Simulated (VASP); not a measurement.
# AlCl (P6_3mc) in VASP: reference runs

Aim: a first look at AlCl with PBE, on the cell as given.

Everything below comes from runs of VASP 6.6.1. Logs are shortened: lines on timing, memory, paths and dates and some standing lists are left out, and cuts for length are marked.

## 1. The crystal as given

It takes space group P6_3mc (No. 186, hexagonal). The conventional cell has a = 3.980 Å, b = 3.980 Å, c = 6.529 Å, α = 90.00°, β = 90.00°, γ = 120.00°. Around Al (site symmetry 3m) lie 4 Cl at 2.42 to 2.51 Å. Around Cl (site symmetry 3m) lie 4 Al at 2.42 to 2.51 Å.

The cell was built by a generator and needn't be a form met in nature.

## 2. Single point, PBE

INCAR reads:

```
SYSTEM = AlCl
PREC     = Accurate       ! precision mode
ENCUT    = 520            ! plane-wave cutoff, eV
EDIFF    = 1E-7           ! SCF threshold, eV
ISMEAR   = -1             ! smearing method
SIGMA    = 0.05           ! smearing width, eV
LREAL    = .FALSE.        ! projectors in reciprocal space
LASPH    = .TRUE.         ! aspherical terms in the spheres
NELM     = 60             ! most SCF steps
ALGO     = Normal         ! electronic algorithm
ISIF     = 2              ! what is computed and relaxed
LWAVE    = .FALSE.        ! write WAVECAR
LCHARG   = .FALSE.        ! write CHGCAR
GGA      = PE             ! functional
NBANDS   = 18             ! bands
```

KPOINTS reads:

```
regular mesh
0
G
  8 8 4
  0 0 0
```

POSCAR reads:

```
AlCl
1.0
    3.9798849900      0.0000000000      0.0000000000
   -1.9899424900      3.4466815000      0.0000000000
    0.0000000000      0.0000000000      6.5285796600
Al Cl
2 2
Direct
    0.3333333300      0.6666666700      0.0000000000
    0.6666666700      0.3333333300      0.5000000000
    0.3333333300      0.6666666700      0.3849999900
    0.6666666700      0.3333333300      0.8849999900
```

Potentials or basis: VASP PAW PBE potentials, release 64 (Al, Cl).

Started as:

```sh
$ cat potpaw_PBE.64/Al/POTCAR potpaw_PBE.64/Cl/POTCAR > POTCAR
$ mpirun -np 1 vasp_std > vasp.out
```

OUTCAR:

```text
SYSTEM = AlCl
   PREC = Accurate
   ENCUT = 520
   EDIFF = 1E-7
   ISMEAR = -1
   LREAL = .FALSE.
   LASPH = .TRUE.
   NELM = 60
   ISIF = 2
   GGA = PE

 ion  position               nearest neighbor table
   1  0.333  0.667  0.000-   4 2.42   4 2.42   4 2.42   3 2.51
   2  0.667  0.333  0.500-   3 2.42   3 2.42   3 2.42   4 2.51
   3  0.333  0.667  0.385-   2 2.42   2 2.42   2 2.42   1 2.51
   4  0.667  0.333  0.885-   1 2.42   1 2.42   1 2.42   2 2.51

  LATTYP: Found a hexagonal cell.
 ALAT       =     3.9798849900
 C/A-ratio  =     1.6403940507

  Lattice vectors:

 A1 = (   3.9798849900,   0.0000000000,   0.0000000000)
 A2 = (  -1.9899424900,   3.4466815000,   0.0000000000)
 A3 = (   0.0000000000,   0.0000000000,   6.5285796600)

Analysis of symmetry for initial positions (statically):
=====================================================================
 Subroutine PRICEL returns:
 Original cell was already a primitive cell.

 Routine SETGRP: Setting up the symmetry group for a
 hexagonal supercell.

 Subroutine GETGRP returns: Found 12 space group operations
 (whereof  6 operations were pure point group operations)
 out of a pool of 24 trial point group operations.

The static configuration has the point symmetry C_3v.
 The point group associated with its full space group is C_6v.

Analysis of symmetry for dynamics (positions and initial velocities):
=====================================================================
 Subroutine PRICEL returns:
 Original cell was already a primitive cell.

 Routine SETGRP: Setting up the symmetry group for a
 hexagonal supercell.

 Subroutine GETGRP returns: Found 12 space group operations
 (whereof  6 operations were pure point group operations)
 out of a pool of 24 trial point group operations.

The dynamic configuration has the point symmetry C_3v.
 The point group associated with its full space group is C_6v.

 Subroutine INISYM returns: Found 12 space group operations
 (whereof  6 operations are pure point group operations),
 and found     1 'primitive' translations

----------------------------------------------------------------------------------------

                                     Primitive cell

  volume of cell :      89.5551

  direct lattice vectors                    reciprocal lattice vectors
[... 84 lines left out ...]
   ICHARG =      2    charge: 1-file 2-atom 10-const
   ISPIN  =      1    spin polarized calculation?
   LNONCOLLINEAR =      F non collinear calculations
   LSORBIT =      F    spin-orbit coupling
   LASPH  =      T    aspherical Exc in radial PAW
   ENCUT  =  520.0 eV  38.22 Ry    6.18 a.u.   7.40  7.40 12.14*2*pi/ulx,y,z
   NELM   =     60;   NELMIN=  2; NELMDL= -5     # of ELM steps
   EDIFF  = 0.1E-06   stopping-criterion for ELM
   LREAL  =      F    real-space projection
   EDIFFG = 0.1E-05   stopping-criterion for IOM
   NSW    =      0    number of steps for IOM
   IBRION =     -1    ionic relax: 0-MD 1-quasi-New 2-CG
   NFREE  =      0    steps in history (QN), initial steepest desc. (CG)
   ISIF   =      2    stress and relaxation
   ISYM   =      2    0-nonsym 1-usesym 2-fastsym
   POTIM  = 0.5000    time-step for ionic-motion
   TEBEG  =    0.0;   TEEND  =   0.0 temperature during run
   PSTRESS=    0.0 pullay stress
   NELECT =      20.0000    total number of electrons
   NUPDOWN=      -1.0000    fix difference up-down
   EMIN   =  10.00;   EMAX   =-10.00  energy-range for DOS
   EFERMI =   0.00;   METHOD = LEGACY
   ISMEAR =    -1;   SIGMA  =   0.05  broadening in eV -4-tet -1-fermi 0-gaus
   EFERMI_NEDOS =   21; number of points for ismear=-14 and -15
   IALGO  =     38    algorithm
   IMIX   =      4    mixing-type and parameters
     AMIX     =   0.40;   BMIX     =  1.00
     AMIX_MAG =   1.60;   BMIX_MAG =  1.00
  volume/ion in A,a.u.               =      22.39       151.09
  Fermi-wavevector in a.u.,A,eV,Ry     =   0.993241  1.876954 13.422528  0.986528
  Thomas-Fermi vector in A             =   2.125109
   LORBIT       =      0    0 simple, 1 ext, 2 COOP (PROOUT), +10 PAW based schemes
   GGA     = PE    functional components
   LHFCALC =     F    Hartree Fock is set to
   AEXX    =    0.0000 exact exchange contribution
   IVDW    =     0    specifies the selected vdW correction
   LEPSILON=     F    determine dielectric tensor
   LRPA    =     F    only Hartree local field effects (RPA)
 non-spin polarized calculation
  energy-cutoff  :      520.00
  volume of cell :       89.56
 maximum number of plane-waves:      2436
 NGX is ok and might be reduce to    30
   NGX = 15   NGY = 15   NGZ = 25

 number of electron      19.9999996 magnetization

 Free energy of the ion-electron system (eV)
  ---------------------------------------------------
  ext. energy  EPLUGINS =         0.00000000
  ---------------------------------------------------
  free energy    TOTEN  =        -9.13131993 eV

  energy without entropy =       -9.12583815  energy(sigma->0) =       -9.12857904

 E-fermi :   6.2378     XC(G=0):  -8.8603

 val. band max:        6.1775490899   @ k =   0.3750   0.2500   0.0000
 cond. band min:       6.2946063298   @ k =   0.5000  -0.0000   0.0000
 fundamental gap:      0.1170572399
 Fermi energy:         6.2378086616

 k-point     1 :       0.0000    0.0000    0.0000
  band No.  band energies     occupation
      1     -13.0671      2.00000
      2     -12.6712      2.00000
      3      -3.0288      2.00000
      4      -0.8727      2.00000
      5      -0.8727      2.00000
      6      -0.5586      2.00000
[... 481 lines left out ...]
      5      -1.0987      2.00000
      6      -1.0987      2.00000
[... 10 lines left out ...]
     17      11.9071      0.00000
     18      11.9071      0.00000

 [... further k-points ...]
[... 5 lines left out ...]
  --------------------------------------------------------------------------------------
  -------------------------------------------------------------------------------------
  Total       11.1398650     11.1398650      8.6951052      0.0000000      0.0000000     -0.0000000
  in kB      199.2967091    199.2967085    155.5589637      0.0000003      0.0000000     -0.0000000
  external PRESSURE =     184.7174604 kB  Pullay stress =       0.0000000 kB

 VOLUME and BASIS-vectors are now :
 -----------------------------------------------------------------------------
  energy-cutoff  :      520.00
  volume of cell :       89.56
      direct lattice vectors                 reciprocal lattice vectors
     3.979884990  0.000000000  0.000000000     0.251263542  0.145067074  0.000000000
    -1.989942490  3.446681500  0.000000000     0.000000000  0.290134148  0.000000000
     0.000000000  0.000000000  6.528579660     0.000000000  0.000000000  0.153172673

 POSITION                                       TOTAL-FORCE (eV/Angst)
 -----------------------------------------------------------------------------------
     -0.00000      2.29779      0.00000         0.000000     -0.000000      0.234566
      1.98994      1.14889      3.26429         0.000000     -0.000000      0.234566
     -0.00000      2.29779      2.51350        -0.000000      0.000000     -0.234566
      1.98994      1.14889      5.77779         0.000000     -0.000000     -0.234566
 -----------------------------------------------------------------------------------
    total drift:                               -0.000016      0.000009      0.000228

  FREE ENERGIE OF THE ION-ELECTRON SYSTEM (eV)
  ---------------------------------------------------
  free  energy   TOTEN  =        -9.1313199280 eV

  energy  without entropy=       -9.1258381532  energy(sigma->0) =       -9.12857904
```

OSZICAR:

```text
N       E                     dE             d eps       ncg     rms          rms(c)
DAV:   1     0.985348762482E+02    0.98535E+02   -0.83211E+03  1080   0.939E+02
DAV:   2    -0.336457896103E+00   -0.98871E+02   -0.95254E+02  1480   0.162E+02
DAV:   3    -0.912813264535E+01   -0.87917E+01   -0.87468E+01  1342   0.530E+01
DAV:   4    -0.924766581283E+01   -0.11953E+00   -0.11949E+00  1308   0.719E+00
DAV:   5    -0.924986833507E+01   -0.22025E-02   -0.22025E-02  1328   0.101E+00    0.297E+01
DAV:   6    -0.914289344898E+01    0.10697E+00   -0.19177E-01  1184   0.213E+00    0.178E+01
DAV:   7    -0.913553429783E+01    0.73592E-02   -0.92481E-02  1148   0.143E+00    0.720E-01
DAV:   8    -0.913122858914E+01    0.43057E-02   -0.18443E-02  1136   0.677E-01    0.152E-01
DAV:   9    -0.913130787658E+01   -0.79287E-04   -0.11490E-03  1170   0.202E-01    0.200E-01
DAV:  10    -0.913131292869E+01   -0.50521E-05   -0.19499E-05  1384   0.262E-02    0.589E-02
DAV:  11    -0.913132059850E+01   -0.76698E-05   -0.10615E-05  1138   0.195E-02    0.716E-02
DAV:  12    -0.913132020831E+01    0.39019E-06   -0.40148E-07  1412   0.373E-03    0.272E-02
DAV:  13    -0.913131994362E+01    0.26469E-06   -0.17205E-07   618   0.237E-03    0.914E-03
DAV:  14    -0.913131992797E+01    0.15650E-07   -0.82544E-08   592   0.170E-03
   1 F= -.91313199E+01 E0= -.91285790E+01  d E =-.548177E-02
```

Wall time 34 s (1 thread of Intel Xeon Platinum 8488C (Sapphire Rapids), shared host); peak memory 0.2 GiB.

What came out:

```
Free energy            : -9.1313 eV
Pressure               : 18.5 GPa
Largest force          : 0.235 eV/Å
Band gap on the k mesh : 0.12 eV, indirect (least direct gap 0.13 eV)
```

Forces on the atoms (eV/Å):
```
Al   0.000  0.000  0.235
Al   0.000  0.000  0.235
Cl   0.000  0.000 -0.235
Cl   0.000  0.000 -0.235
```

Caveat: so large a pressure means that the cell lies far from this level's equilibrium, or that cutoff or potentials fall short.
